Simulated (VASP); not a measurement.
**SrZrO3 in VASP 6.6.1, single-point calculation**

INCAR

```
IBRION = -1
NELM = 64
NBANDS = 28
LREAL = .FALSE.
PREC = Accurate
ALGO = All
ENCUT = 520
LCHARG = .FALSE.
GGA = PE
ISMEAR = -1
NSW = 0
SIGMA = 0.02
LASPH = .TRUE.
EDIFF = 0.0001
ISIF = 2
LWAVE = .FALSE.
NELECT = 40.02
```

KPOINTS

```
KPOINTS created by Atomic Simulation Environment
0
Gamma
6 6 6
0 0 0
```

POSCAR

```
Sr Zr O
 1.0000000000000000
     4.0232375669999998    0.0000000000000000    0.0000000000000000
     0.0000000000000000    4.0232375669999998    0.0000000000000000
     0.0000000000000000    0.0000000000000000    4.2098826088000001
 Sr  Zr  O
   1   1   3
Cartesian
  0.0000000000000000  0.0000000000000000  0.0000000000000000
  2.0116187834999995  2.0116187834999995  2.1049413043999992
  2.0116187834999995  2.0116187834999995  0.0000000000000000
  2.0116187834999995  0.0000000000000000  2.1049413043999992
  0.0000000000000000  2.0116187834999995  2.1049413043999992
```

The recommended PBE PAW datasets give the neutral cell 40 valence electrons.

Command

```
mpirun -np 1 vasp_std
```

Problem. Predict the outcome of this run.

Solution. It converged. Results: pressure 12.6 GPa.

OSZICAR

```
N       E                     dE             d eps       ncg     rms           ort
DAV:   1     0.303596162609E+03    0.30360E+03   -0.24039E+04  1120   0.148E+03
DAV:   2    -0.279788374549E+02   -0.33158E+03   -0.32210E+03  1120   0.361E+02
DAV:   3    -0.477544955051E+02   -0.19776E+02   -0.19704E+02  1120   0.800E+01
DAV:   4    -0.482382188901E+02   -0.48372E+00   -0.48301E+00  1120   0.106E+01
DAV:   5    -0.482437593005E+02   -0.55404E-02   -0.55399E-02  1120   0.106E+00
SDA:   6    -0.260866256454E+02    0.22157E+02   -0.55399E-02  1120   0.727E+02   0.000E+00
CGA:   7    -0.394330176895E+02   -0.13346E+02   -0.13304E+02  1120   0.280E+01  -0.857E+00
CGA:   8    -0.406590255801E+02   -0.12260E+01   -0.12608E+01  1120   0.826E+00  -0.163E+00
CGA:   9    -0.408718375515E+02   -0.21281E+00   -0.21309E+00  1120   0.201E+00  -0.384E-02
CGA:  10    -0.409248131942E+02   -0.52976E-01   -0.52981E-01  1120   0.428E-01  -0.347E-04
CGA:  11    -0.409375669023E+02   -0.12754E-01   -0.12746E-01  1120   0.147E-01   0.117E-03
CGA:  12    -0.409434163375E+02   -0.58494E-02   -0.58624E-02  1120   0.596E-02  -0.867E-04
CGA:  13    -0.409460445373E+02   -0.26282E-02   -0.26419E-02  1120   0.332E-02  -0.718E-04
CGA:  14    -0.409472654404E+02   -0.12209E-02   -0.12200E-02  1120   0.106E-02   0.934E-05
CGA:  15    -0.409477339454E+02   -0.46850E-03   -0.46738E-03  1120   0.451E-03   0.741E-05
CGA:  16    -0.409479299780E+02   -0.19603E-03   -0.19803E-03  1120   0.173E-03  -0.146E-04
CGA:  17    -0.409480093476E+02   -0.79370E-04   -0.79455E-04  1120   0.717E-04  -0.524E-06
   1 F= -.40948009E+02 E0= -.40947884E+02  d E =-.250543E-03
```

The cell is charged and sits in a uniform background.

On sound settings PBE gives a gap of 3.33 eV on its mesh and a pressure of 12.2 GPa for the intended cell.

Time and hardware: the VASP run behind this (5 atoms in its input) needed 61 s of wall time on one MPI rank of Intel Xeon Platinum 8488C. The host was shared, so the time is rough.
